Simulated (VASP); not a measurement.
Consider the following.

```yaml
crystal:
  lattice:
    - [1.35841, -2.45833, 0.00000]
    - [1.35841, 2.45833, 0.00000]
    - [0.00000, 0.00000, 4.34086]
  atoms:
    - { symbol: Re, position: [0.33333, 0.66667, 0.25000] }
    - { symbol: Re, position: [0.68582, 0.35249, 0.75000] }
```

All values below come from PBE GGA, VASP's PBE PAW potentials (set 64) (plane waves; VASP 6.6.1). Run with 400 eV cut-off, 14×14×8 Γ-centred mesh, first-order Methfessel-Paxton smearing of 0.10 eV, potentials Re.

Task: Which forces act on the atoms, in eV/Å?

Result: 
```csv
atom,Fx,Fy,Fz
Re1,0.203,-0.204,0.000
Re2,-0.203,0.204,0.000
```

Task: Give the stress tensor in GPa (positive for a compressed cell).

Result: 
```
15.90  -1.60   0.00
-1.60   0.08   0.00
 0.00   0.00  22.19
```
The pressure is its mean diagonal, 12.72 GPa.

The compound is Re in the hcp structure. The cell was not relaxed at this level, atoms are displaced from their ideal sites.
